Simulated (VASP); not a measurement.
Computed with PBE GGA, VASP's PBE PAW potentials (set 64) (plane waves; VASP).

The input files of a VASP run:

**KPOINTS**
```
Automatic mesh
0
Gamma
2 2 2
0 0 0
```

**INCAR**
```
# general
SYSTEM   =  GeF4
PREC     =  Accurate
ENCUT    =  520
LREAL    =  .FALSE.
LASPH    =  .TRUE.

# electronic loop
EDIFF    =  1E-6
NELM     =  100
ALGO     =  Normal
LMAXMIX  =  4

# smearing
ISMEAR   =  0
SIGMA    =  0.05

# functional
GGA      =  PE

# ions
ISIF     =  2

# output
LWAVE    =  .FALSE.
LCHARG   =  .FALSE.
```

### POSCAR
```
GeF4
1
   -2.6560000000     2.6560000000     2.6560000000
    2.6560000000    -2.6560000000     2.6560000000
    2.6560000000     2.6560000000    -2.6560000000
Ge F
1 4
Direct
  0.0000000000   0.0000000000   0.0000000000
  0.0000000000   0.6305800000   0.0000000000
  0.3694200000   0.3694200000   0.3694200000
  0.6305800000   0.0000000000   0.0000000000
  0.0000000000   0.0000000000   0.6305800000
```

POTCAR, in this order: Ge_d F (PBE.64 set). Program: vasp_std.

The resulting files:

File OUTCAR:
```
 ion  position               nearest neighbor table
   1  0.000  0.000  0.000-   2 1.70   3 1.70   4 1.70   5 1.70
   2  0.000  0.631  0.000-   1 1.70
   3  0.369  0.369  0.369-   1 1.70
   4  0.631  0.000  0.000-   1 1.70
   5  0.000  0.000  0.631-   1 1.70
  LATTYP: Found a body centered cubic cell.
 ALAT       =     5.3120000000
 Subroutine PRICEL returns:
 Original cell was already a primitive cell.
 Subroutine GETGRP returns: Found 24 space group operations
The static configuration has the point symmetry T_d .
The dynamic configuration has the point symmetry T_d .
 Subroutine INISYM returns: Found 24 space group operations
 Subroutine IBZKPT returns following result:
 Found      3 irreducible k-points:

 Following reciprocal coordinates:
            Coordinates               Weight
  0.000000  0.000000  0.000000      1.000000
  0.500000  0.000000  0.000000      6.000000
  0.500000  0.500000  0.500000      1.000000
   k-points           NKPTS =      3   k-points in BZ     NKDIM =      3   number of bands    NBANDS=     25
   number of dos      NEDOS =    301   number of ions     NIONS =      5
   total plane-waves  NPLWV =  46656
   dimension x,y,z NGX =    36 NGY =   36 NGZ =   36
   dimension x,y,z NGXF=    72 NGYF=   72 NGZF=   72
   ions per type =               1   4
   PREC   = accura    normal or accurate (medium, high low for compatibility)
   ISTART =      0    job   : 0-new  1-cont  2-samecut
   ICHARG =      2    charge: 1-file 2-atom 10-const
   ISPIN  =      1    spin polarized calculation?
   LNONCOLLINEAR =      F non collinear calculations
   LSORBIT =      F    spin-orbit coupling
   INIWAV =      1    electr: 0-lowe 1-rand  2-diag
   ENCUT  =  520.0 eV  38.22 Ry    6.18 a.u.   8.55  8.55  8.55*2*pi/ulx,y,z
   NELM   =    100;   NELMIN=  2; NELMDL= -5     # of ELM steps
   EDIFF  = 0.1E-05   stopping-criterion for ELM
   LREAL  =      F    real-space projection
   NLSPLINE    = F    spline interpolate recip. space projectors
...
```

### OSZICAR
```
       N       E                     dE             d eps       ncg     rms          rms(c)
DAV:   1     0.473375724431E+03    0.47338E+03   -0.22812E+04   177   0.302E+03
DAV:   2     0.269267697710E+02   -0.44645E+03   -0.43867E+03   190   0.776E+02
DAV:   3    -0.236816298211E+02   -0.50608E+02   -0.50479E+02   152   0.191E+02
DAV:   4    -0.259842049386E+02   -0.23026E+01   -0.23000E+01   203   0.443E+01
DAV:   5    -0.260326984868E+02   -0.48494E-01   -0.48473E-01   164   0.602E+00    0.107E+01
DAV:   6    -0.233181783180E+02    0.27145E+01   -0.91280E+00   203   0.772E+01    0.436E+00
DAV:   7    -0.232908708795E+02    0.27307E-01   -0.77713E-01   170   0.657E+00    0.238E+00
DAV:   8    -0.232640035995E+02    0.26867E-01   -0.14331E-01   186   0.524E+00    0.453E-01
DAV:   9    -0.232619636135E+02    0.20400E-02   -0.20507E-02   220   0.451E+00    0.153E-01
DAV:  10    -0.232624928623E+02   -0.52925E-03   -0.37927E-03   210   0.640E-01    0.774E-02
DAV:  11    -0.232625311555E+02   -0.38293E-04   -0.33335E-04   177   0.252E-01    0.392E-02
DAV:  12    -0.232625356041E+02   -0.44486E-05   -0.17755E-05   218   0.554E-02    0.175E-02
DAV:  13    -0.232625368576E+02   -0.12535E-05   -0.83138E-06   184   0.801E-02    0.226E-03
DAV:  14    -0.232625369174E+02   -0.59826E-07   -0.68009E-07    80   0.146E-02
   1 F= -.23262537E+02 E0= -.23262537E+02  d E =-.371119E-12
```

### OUTCAR
```
------------------------ aborting loop because EDIFF is reached ----------------------------------------
  FORCE on cell =-STRESS in cart. coord.  units (eV):
  Direction    XX          YY          ZZ          XY          YZ          ZX
  --------------------------------------------------------------------------------------
  Total        2.0168763      2.0168763      2.0168763      0.0000000     -0.0000000      0.0000000
  in kB       43.1167135     43.1167135     43.1167135      0.0000000     -0.0000000      0.0000000
  external PRESSURE =      43.1167135 kB  Pullay stress =       0.0000000 kB
  volume of cell :       74.95
      direct lattice vectors                 reciprocal lattice vectors
    -2.656000000  2.656000000  2.656000000     0.000000000  0.188253012  0.188253012
     2.656000000 -2.656000000  2.656000000     0.188253012  0.000000000  0.188253012
     2.656000000  2.656000000 -2.656000000     0.188253012  0.188253012  0.000000000
  FREE ENERGIE OF THE ION-ELECTRON SYSTEM (eV)
  ---------------------------------------------------
  free  energy   TOTEN  =       -23.2625369174 eV

  energy  without entropy=      -23.2625369174  energy(sigma->0) =      -23.26253692
```
(Selected blocks of OUTCAR.)

The structure comes from a computed database's GeF4 entry (I-43m); how it stands against other phases isn't given here. The cell was not relaxed at this level. The k-mesh is coarse (spacing up to 0.84 per Å, 2π included), so the numbers may not be converged in it. The run is one of a series of settings (KPOINTS 2×2×2 Γ-centred mesh against the base run), some of them coarse on purpose.
